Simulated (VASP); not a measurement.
# Ni3Pt with r2SCAN + rVV10: from relaxation to properties, part 5 of 15

Aim: relax Ni3Pt, then compute properties on the relaxed cell. The start is a computed cell from the Materials Project.

VASP 6.6.1, plane waves and PAW; the level of theory is named at each step.

So far, largest spin moment in the PAW sphere (μB): step 2 (magnetic order: ferromagnetic) 0.877.

## 4. Magnetic order: antiferromagnetic, q = (0, 0, 1/2) (continued)

Level of this step: r2SCAN with rVV10, spin-polarised from an antiferromagnetic start; plane waves and PAW (Ni, Pt) (VASP).

OUTCAR, selected parts (step 4):

```text
  LATTYP: Found a simple tetragonal cell.
 ALAT       =     3.6245667900
 C/A-ratio  =     2.0000000000

 Subroutine GETGRP returns: Found 16 space group operations
 (whereof 16 operations were pure point group operations)

The static configuration has the point symmetry D_4h.

 Found     20 irreducible k-points:

   k-points           NKPTS =     20   k-points in BZ     NKDIM =     20   number of bands    NBANDS=     53

   dimension x,y,z NGX =    24 NGY =   24 NGZ =   48
   dimension x,y,z NGXF=    48 NGYF=   48 NGZF=   96

   ENCUT  =  400.0 eV  29.40 Ry    5.42 a.u.   5.91  5.91 11.82*2*pi/ulx,y,z

   NELECT =      80.0000    total number of electrons

 E-fermi :   9.8400

 spin component 1
 k-point     1 :       0.0000    0.0000    0.0000
  band No.  band energies     occupation
    ...
     33       9.2355      1.00008
     34       9.2887      1.00034
     35       9.7576      0.81796
     36       9.7576      0.81796
     37       9.7982      0.67286
     38       9.8625      0.40565
     39      10.1470     -0.02608
     40      10.2790     -0.00405
     41      10.4266     -0.00014
     42      10.4266     -0.00014
    ...

 k-point     2 :       0.1667    0.0000    0.0000
  band No.  band energies     occupation
    ...
     35       9.4683      1.01228
     36       9.5081      1.02034
     37       9.6263      1.03087
     38       9.7235      0.91213
     39       9.7289      0.89902
     40       9.8926      0.28580
     41       9.9553      0.09093
     42      10.0296     -0.01883
     43      10.4467     -0.00008
     44      10.6792     -0.00000
    ...

 k-point     3 :       0.3333    0.0000    0.0000
  band No.  band energies     occupation
    ...
     37       9.1531      1.00001
     38       9.1794      1.00002
     39       9.3703      1.00222
     40       9.5155      1.02202
     41       9.8015      0.65954
     42      10.1896     -0.01651
     43      10.2286     -0.00958
     44      10.4422     -0.00009
     45      12.7777     -0.00000
     46      13.4857     -0.00000
    ...

 k-point     4 :       0.5000    0.0000    0.0000
  band No.  band energies     occupation
    ...
     37       9.0140      1.00000
     38       9.0177      1.00000
     39       9.0496      1.00000
     40       9.1763      1.00001
     41       9.7943      0.68808
     42      10.4393     -0.00010
     43      10.8635     -0.00000
     44      10.8767     -0.00000
     45      11.3958     -0.00000
     46      12.2880     -0.00000
    ...

  Total       -2.2782122     -2.2782122     -1.6728170      0.0000000      0.0000000     -0.0000000
  in kB      -38.3271426    -38.3271426    -28.1423714      0.0000000      0.0000000     -0.0000000
  external PRESSURE =     -34.9322189 kB  Pullay stress =       0.0000000 kB

  energy-cutoff  :      400.00
  volume of cell :       95.24
      direct lattice vectors                 reciprocal lattice vectors
     3.624566790  0.000000000  0.000000000     0.275895040  0.000000000  0.000000000
     0.000000000  3.624566790  0.000000000     0.000000000  0.275895040  0.000000000
     0.000000000  0.000000000  7.249133580     0.000000000  0.000000000  0.137947520

 POSITION                                       TOTAL-FORCE (eV/Angst)
 -----------------------------------------------------------------------------------
      1.81228      0.00000      1.81228         0.000000      0.000000     -0.014772
      1.81228      0.00000      5.43685        -0.000000      0.000000     -0.014772
      0.00000      1.81228      1.81228        -0.000000     -0.000000     -0.014772
      0.00000      1.81228      5.43685        -0.000000     -0.000000     -0.014772
      1.81228      1.81228      0.00000         0.000000     -0.000000      0.017726
      1.81228      1.81228      3.62457         0.000000     -0.000000      0.017726
      0.00000      0.00000      0.00000         0.000000      0.000000      0.011818
      0.00000      0.00000      3.62457         0.000000      0.000000      0.011818
 -----------------------------------------------------------------------------------
    total drift:                                0.000000      0.000000     -0.000505

  FREE ENERGIE OF THE ION-ELECTRON SYSTEM (eV)
  ---------------------------------------------------
  free  energy   TOTEN  =      -173.1571521975 eV

  energy  without entropy=     -173.1621242174  energy(sigma->0) =     -173.15880954

 total charge
# of ion       s       p       d       tot
------------------------------------------
    1        0.481   0.503   8.312   9.296
    2        0.481   0.503   8.312   9.296
    3        0.481   0.503   8.312   9.296
    4        0.481   0.503   8.312   9.296
    5        0.474   0.497   8.363   9.334
    6        0.474   0.497   8.363   9.334
    7        0.756   0.668   8.076   9.500
    8        0.756   0.668   8.076   9.500
--------------------------------------------------
tot          4.385   4.341  66.124  74.850

 magnetization (x)
# of ion       s       p       d       tot
------------------------------------------
    1        0.005  -0.007   0.738   0.736
    2       -0.005   0.007  -0.738  -0.736
    3        0.005  -0.007   0.738   0.736
    4       -0.005   0.007  -0.738  -0.736
    5        0.000   0.000   0.079   0.079
    6       -0.000  -0.000  -0.079  -0.079
    7       -0.001  -0.002   0.016   0.013
    8        0.001   0.002  -0.016  -0.013
--------------------------------------------------
tot          0.000   0.000   0.000   0.000

[... 6 further parts left out ...]
```

At this level the cell is under a tension of 3.5 GPa, so at these settings it is away from equilibrium.

Numbers from this step:

```
SCF cycles              : 40
electrons               : 80
bands                   : 53
irreducible k-points    : 20
symmetry operations     : 8
free energy (TOTEN)     : -173.1572 eV
energy at zero smearing : -173.1588 eV
Fermi energy            : 9.84 eV
pressure                : -3.493 GPa
```

Spin moment in the PAW sphere by atom:

| atom | spin moment in the PAW sphere (μB) |
| --- | --- |
| Ni1 | 0.736 |
| Ni2 | -0.736 |
| Ni3 | 0.736 |
| Ni4 | -0.736 |
| Ni5 | 0.079 |
| Ni6 | -0.079 |
| Pt7 | 0.013 |
| Pt8 | -0.013 |

The energy lies +62.9 meV an atom from the first pattern. The run ends antiferromagnetic with a largest moment of 0.74 μB, and the mesh shows no gap.

## 5. Magnetic order: antiferromagnetic, q = (1/2, 1/2, 1/2)

Next, a pattern with opposite moments, which needs a doubled cell; q is given in the reciprocal vectors of the primitive cell.

INCAR

```
SYSTEM = Ni3Pt
PREC = Accurate
ENCUT = 400
EDIFF = 1E-06
NELM = 100
ISMEAR = 1
SIGMA = 0.2
LREAL = .FALSE.
ALGO = Normal
METAGGA = R2SCAN
LUSE_VDW = .TRUE.
IVDW_NL = 2
BPARAM = 11.95
CPARAM = 0.0093
LASPH = .TRUE.
NBANDS = 53
ISPIN = 2
MAGMOM = 1 -1 1 -1 1 -1 0 0
LMAXMIX = 4
LORBIT = 11
LWAVE = .FALSE.
LCHARG = .FALSE.
KPAR = 8
ISIF = 2
```

POSCAR

```
Ni3Pt
1.0
    7.2491335800      0.0000000000      0.0000000000
    3.6245667900      3.6245667900      0.0000000000
    3.6245667900      0.0000000000      3.6245667900
Ni Pt
6 2
Direct
    0.0000000000      0.0000000000      0.5000000000
    0.5000000000      0.0000000000      0.5000000000
    0.5000000000      0.5000000000      0.5000000000
    0.0000000000      0.5000000000      0.5000000000
    0.0000000000      0.5000000000      0.0000000000
    0.5000000000      0.5000000000      0.0000000000
    0.0000000000      0.0000000000      0.0000000000
    0.5000000000      0.0000000000      0.0000000000
```

KPOINTS

```
Automatic mesh
0
Gamma
6 6 6
0 0 0
```

Potentials, in the order of the species: Ni and Pt (PBE family, release 64).

Run with:

```
> mpirun -np 8 vasp_std
```

Output:

```text
[... set-up lines as in an earlier step ...]
 entering main loop
       N       E                     dE             d eps       ncg     rms          rms(c)
Total rVV10 correction in eV:      1.9268598    91.9653268
Total rVV10 correction in eV:      1.9268598    91.9653268
Total rVV10 correction in eV:      1.9268598    91.9653268
Total rVV10 correction in eV:      1.9268598    91.9653268
Total rVV10 correction in eV:      1.9268598    91.9653268
Total rVV10 correction in eV:      1.9268598    91.9653268
Total rVV10 correction in eV:      1.9268598    91.9653268
Total rVV10 correction in eV:      1.9268598    91.9653268
DAV:   1     0.482342698938E+03    0.48234E+03   -0.30169E+04  6808   0.174E+03
DAV:   2    -0.125347032192E+03   -0.60769E+03   -0.56504E+03  6824   0.397E+02
DAV:   3    -0.191375108005E+03   -0.66028E+02   -0.57525E+02  7129   0.151E+02
DAV:   4    -0.193548764470E+03   -0.21737E+01   -0.21458E+01  7345   0.296E+01
DAV:   5    -0.193595098747E+03   -0.46334E-01   -0.46325E-01  9104   0.332E+00    0.321E+01
Total rVV10 correction in eV:      1.7591529    91.9653257
Total rVV10 correction in eV:      1.7591529    91.9653257
Total rVV10 correction in eV:      1.7591529    91.9653257
Total rVV10 correction in eV:      1.7591529    91.9653257
Total rVV10 correction in eV:      1.7591529    91.9653257
Total rVV10 correction in eV:      1.7591529    91.9653257
Total rVV10 correction in eV:      1.7591529    91.9653257
Total rVV10 correction in eV:      1.7591529    91.9653257
DAV:   6    -0.180934911316E+03    0.12660E+02   -0.87142E+01  7200   0.122E+02    0.333E+01
Total rVV10 correction in eV:      1.7949594    91.9653255
Total rVV10 correction in eV:      1.7949594    91.9653255
Total rVV10 correction in eV:      1.7949594    91.9653255
Total rVV10 correction in eV:      1.7949594    91.9653255
Total rVV10 correction in eV:      1.7949594    91.9653255
Total rVV10 correction in eV:      1.7949594    91.9653255
Total rVV10 correction in eV:      1.7949594    91.9653255
Total rVV10 correction in eV:      1.7949594    91.9653255
DAV:   7    -0.173448294950E+03    0.74866E+01   -0.26174E+01  8243   0.925E+01    0.108E+01
Total rVV10 correction in eV:      1.7926947    91.9653256
Total rVV10 correction in eV:      1.7926947    91.9653256
Total rVV10 correction in eV:      1.7926947    91.9653256
Total rVV10 correction in eV:      1.7926947    91.9653256
Total rVV10 correction in eV:      1.7926947    91.9653256
Total rVV10 correction in eV:      1.7926947    91.9653256
Total rVV10 correction in eV:      1.7926947    91.9653256
Total rVV10 correction in eV:      1.7926947    91.9653256
DAV:   8    -0.173190527736E+03    0.25777E+00   -0.18869E+00  8688   0.125E+01    0.479E+00
Total rVV10 correction in eV:      1.7882806    91.9653256
Total rVV10 correction in eV:      1.7882806    91.9653256
Total rVV10 correction in eV:      1.7882806    91.9653256
Total rVV10 correction in eV:      1.7882806    91.9653256
Total rVV10 correction in eV:      1.7882806    91.9653256
Total rVV10 correction in eV:      1.7882806    91.9653256
Total rVV10 correction in eV:      1.7882806    91.9653256
Total rVV10 correction in eV:      1.7882806    91.9653256
DAV:   9    -0.173163099004E+03    0.27429E-01   -0.51731E-01 10124   0.705E+00    0.183E+00
Total rVV10 correction in eV:      1.7845540    91.9653256
Total rVV10 correction in eV:      1.7845540    91.9653256
Total rVV10 correction in eV:      1.7845540    91.9653256
Total rVV10 correction in eV:      1.7845540    91.9653256
Total rVV10 correction in eV:      1.7845540    91.9653256
Total rVV10 correction in eV:      1.7845540    91.9653256
Total rVV10 correction in eV:      1.7845540    91.9653256
Total rVV10 correction in eV:      1.7845540    91.9653256
DAV:  10    -0.173162428315E+03    0.67069E-03   -0.10496E-01  7189   0.335E+00    0.891E-01
Total rVV10 correction in eV:      1.7797073    91.9653256
Total rVV10 correction in eV:      1.7797073    91.9653256
Total rVV10 correction in eV:      1.7797073    91.9653256
Total rVV10 correction in eV:      1.7797073    91.9653256
Total rVV10 correction in eV:      1.7797073    91.9653256
Total rVV10 correction in eV:      1.7797073    91.9653256
Total rVV10 correction in eV:      1.7797073    91.9653256
Total rVV10 correction in eV:      1.7797073    91.9653256
DAV:  11    -0.173163234010E+03   -0.80569E-03   -0.36037E-02  7930   0.148E+00    0.483E-01
Total rVV10 correction in eV:      1.7783953    91.9653256
Total rVV10 correction in eV:      1.7783953    91.9653256
Total rVV10 correction in eV:      1.7783953    91.9653256
Total rVV10 correction in eV:      1.7783953    91.9653256
Total rVV10 correction in eV:      1.7783953    91.9653256
Total rVV10 correction in eV:      1.7783953    91.9653256
Total rVV10 correction in eV:      1.7783953    91.9653256
Total rVV10 correction in eV:      1.7783953    91.9653256
DAV:  12    -0.173165418561E+03   -0.21846E-02   -0.61084E-03  8349   0.101E+00    0.233E-01
Total rVV10 correction in eV:      1.7788572    91.9653256
Total rVV10 correction in eV:      1.7788572    91.9653256
Total rVV10 correction in eV:      1.7788572    91.9653256
Total rVV10 correction in eV:      1.7788572    91.9653256
Total rVV10 correction in eV:      1.7788572    91.9653256
Total rVV10 correction in eV:      1.7788572    91.9653256
Total rVV10 correction in eV:      1.7788572    91.9653256
Total rVV10 correction in eV:      1.7788572    91.9653256
DAV:  13    -0.173165701156E+03   -0.28260E-03   -0.31817E-03  9955   0.525E-01    0.134E-01
Total rVV10 correction in eV:      1.7794171    91.9653256
Total rVV10 correction in eV:      1.7794171    91.9653256
Total rVV10 correction in eV:      1.7794171    91.9653256
Total rVV10 correction in eV:      1.7794171    91.9653256
Total rVV10 correction in eV:      1.7794171    91.9653256
Total rVV10 correction in eV:      1.7794171    91.9653256
Total rVV10 correction in eV:      1.7794171    91.9653256
Total rVV10 correction in eV:      1.7794171    91.9653256
DAV:  14    -0.173165904008E+03   -0.20285E-03   -0.10713E-03  7274   0.324E-01    0.536E-02
Total rVV10 correction in eV:      1.7794226    91.9653256
Total rVV10 correction in eV:      1.7794226    91.9653256
Total rVV10 correction in eV:      1.7794226    91.9653256
Total rVV10 correction in eV:      1.7794226    91.9653256
Total rVV10 correction in eV:      1.7794226    91.9653256
Total rVV10 correction in eV:      1.7794226    91.9653256
Total rVV10 correction in eV:      1.7794226    91.9653256
Total rVV10 correction in eV:      1.7794226    91.9653256
DAV:  15    -0.173165923644E+03   -0.19636E-04   -0.56909E-05  7362   0.826E-02    0.311E-02
Total rVV10 correction in eV:      1.7793736    91.9653256
Total rVV10 correction in eV:      1.7793736    91.9653256
Total rVV10 correction in eV:      1.7793736    91.9653256
Total rVV10 correction in eV:      1.7793736    91.9653256
Total rVV10 correction in eV:      1.7793736    91.9653256
Total rVV10 correction in eV:      1.7793736    91.9653256
Total rVV10 correction in eV:      1.7793736    91.9653256
Total rVV10 correction in eV:      1.7793736    91.9653256
DAV:  16    -0.173165934511E+03   -0.10867E-04   -0.17095E-05  8788   0.459E-02    0.123E-02
Total rVV10 correction in eV:      1.7793648    91.9653256
Total rVV10 correction in eV:      1.7793648    91.9653256
Total rVV10 correction in eV:      1.7793648    91.9653256
Total rVV10 correction in eV:      1.7793648    91.9653256
Total rVV10 correction in eV:      1.7793648    91.9653256
Total rVV10 correction in eV:      1.7793648    91.9653256
Total rVV10 correction in eV:      1.7793648    91.9653256
Total rVV10 correction in eV:      1.7793648    91.9653256
DAV:  17    -0.173165936340E+03   -0.18282E-05   -0.63263E-06  6907   0.300E-02    0.757E-03
Total rVV10 correction in eV:      1.7793528    91.9653256
Total rVV10 correction in eV:      1.7793528    91.9653256
Total rVV10 correction in eV:      1.7793528    91.9653256
Total rVV10 correction in eV:      1.7793528    91.9653256
Total rVV10 correction in eV:      1.7793528    91.9653256
Total rVV10 correction in eV:      1.7793528    91.9653256
Total rVV10 correction in eV:      1.7793528    91.9653256
Total rVV10 correction in eV:      1.7793528    91.9653256
DAV:  18    -0.173165938307E+03   -0.19670E-05   -0.30215E-06  5179   0.189E-02    0.450E-03
Total rVV10 correction in eV:      1.7793396    91.9653256
Total rVV10 correction in eV:      1.7793396    91.9653256
Total rVV10 correction in eV:      1.7793396    91.9653256
Total rVV10 correction in eV:      1.7793396    91.9653256
Total rVV10 correction in eV:      1.7793396    91.9653256
Total rVV10 correction in eV:      1.7793396    91.9653256
Total rVV10 correction in eV:      1.7793396    91.9653256
Total rVV10 correction in eV:      1.7793396    91.9653256
DAV:  19    -0.173165937811E+03    0.49526E-06   -0.13497E-06  3955   0.133E-02
Total rVV10 correction in eV:      1.7793323    91.9653256
Total rVV10 correction in eV:      1.7793323    91.9653256
Total rVV10 correction in eV:      1.7793323    91.9653256
Total rVV10 correction in eV:      1.7793323    91.9653256
Total rVV10 correction in eV:      1.7793323    91.9653256
Total rVV10 correction in eV:      1.7793323    91.9653256
Total rVV10 correction in eV:      1.7793323    91.9653256
Total rVV10 correction in eV:      1.7793323    91.9653256
Total rVV10 correction in eV:      1.7793360    91.9653256
Total rVV10 correction in eV:      1.7793360    91.9653256
Total rVV10 correction in eV:      1.7793360    91.9653256
Total rVV10 correction in eV:      1.7793360    91.9653256
Total rVV10 correction in eV:      1.7793360    91.9653256
Total rVV10 correction in eV:      1.7793360    91.9653256
Total rVV10 correction in eV:      1.7793360    91.9653256
Total rVV10 correction in eV:      1.7793360    91.9653256
   1 F= -.17316594E+03 E0= -.17317042E+03  d E =0.134392E-01  mag=     0.0000
```

The job ended after 11 min (8 MPI ranks of AMD EPYC 7R43, shared host; peak memory 5 GiB).

Parts of OUTCAR (step 5):

```text
   k-points           NKPTS =     32   k-points in BZ     NKDIM =     32   number of bands    NBANDS=     53

   ENCUT  =  400.0 eV  29.40 Ry    5.42 a.u.  11.82  8.36  8.36*2*pi/ulx,y,z

   NELECT =      80.0000    total number of electrons

 E-fermi :   9.7644

 spin component 1
 k-point     1 :       0.0000    0.0000    0.0000
  band No.  band energies     occupation
    ...
     35       9.5571      1.02849
     36       9.5572      1.02846
     37       9.7276      0.65273
     38       9.7277      0.65235
     39       9.7599      0.51876
     40      10.0576     -0.02914
     41      10.2085     -0.00368
     42      10.2085     -0.00368
     43      10.2799     -0.00081
     44      10.5696     -0.00000
    ...

 k-point     2 :       0.1667    0.0000    0.0000
  band No.  band energies     occupation
    ...
     34       9.5316      1.03484
     35       9.5554      1.02918
     36       9.5615      1.02657
     37       9.6115      0.98035
     38       9.7311      0.63873
     39       9.8159      0.28978
     40      10.0310     -0.03390
     41      10.1562     -0.00910
     42      10.3836     -0.00005
     43      10.8725     -0.00000
    ...

  Total       -2.3175344     -2.3175344     -2.3175344      0.3462473      0.3462473      0.3462473
  in kB      -38.9886738    -38.9886738    -38.9886738      5.8250363      5.8250363      5.8250363
  external PRESSURE =     -38.9886738 kB  Pullay stress =       0.0000000 kB

 POSITION                                       TOTAL-FORCE (eV/Angst)
 -----------------------------------------------------------------------------------
      1.81228      0.00000      1.81228         0.000000     -0.000000      0.000000
      5.43685      0.00000      1.81228        -0.000000      0.000000     -0.000000
      7.24913      1.81228      1.81228        -0.000000     -0.000000     -0.000000
      3.62457      1.81228      1.81228        -0.000000      0.000000     -0.000000
      1.81228      1.81228      0.00000        -0.000000     -0.000000     -0.000000
      5.43685      1.81228      0.00000        -0.000000     -0.000000      0.000000
      0.00000      0.00000      0.00000         0.000000     -0.000000     -0.000000
      3.62457      0.00000      0.00000         0.000000     -0.000000      0.000000
 -----------------------------------------------------------------------------------
    total drift:                                0.000000      0.000000     -0.000000

  FREE ENERGIE OF THE ION-ELECTRON SYSTEM (eV)
  ---------------------------------------------------
  free  energy   TOTEN  =      -173.1659378113 eV

  energy  without entropy=     -173.1793769723  energy(sigma->0) =     -173.17041753

 magnetization (x)
# of ion       s       p       d       tot
------------------------------------------
    1       -0.003  -0.001   0.586   0.583
    2        0.003   0.001  -0.586  -0.583
    3       -0.003  -0.001   0.586   0.583
    4        0.003   0.001  -0.586  -0.583
    5       -0.003  -0.001   0.586   0.583
    6        0.003   0.001  -0.586  -0.583
    7       -0.001   0.004  -0.045  -0.043
    8        0.001  -0.004   0.045   0.043
--------------------------------------------------
tot          0.000   0.000  -0.000  -0.000

[... 1 part as in an earlier step ...]

[... 14 further parts left out ...]
```

At this level the cell is under a tension of 3.9 GPa, so at these settings it is away from equilibrium.

Numbers from this step:

| Item | Value |
| --- | --- |
| SCF cycles | 19 |
| irreducible k-points | 32 |
| symmetry operations | 12 |
| free energy (TOTEN) | -173.1659 eV |
| energy at zero smearing | -173.1704 eV |
| Fermi energy | 9.764 eV |
| pressure | -3.899 GPa |

Spin moment in the PAW sphere by atom:

| atom | spin moment in the PAW sphere (μB) |
| --- | --- |
| Ni1 | 0.583 |
| Ni2 | -0.583 |
| Ni3 | 0.583 |
| Ni4 | -0.583 |
| Ni5 | 0.583 |
| Ni6 | -0.583 |
| Pt7 | -0.043 |
| Pt8 | 0.043 |

The energy lies +61.4 meV an atom from the first pattern. The run ends antiferromagnetic with a largest moment of 0.58 μB, and the mesh shows no gap.

(Continued in part 6 of 15.)

[Lines on the potential files, build, host, timing and source positions are cut from VASP's logs without a mark.]

[Logs are printed without paths, hosts, clocks, repeated set-up lines and the standing remarks that a program may print on its own settings, such as how far it seeks lower states.]

[Hosts, paths, dates, database ids (printed as entryN), source tags and the programs' standing remarks are cut or masked in the printed files.]

[A measured line is paired with the nearest computed mode of its activity, which favours agreement.]

[In band tables of VASP the shares of atoms and orbitals are scaled to a sum of 1 inside the atoms' spheres.]
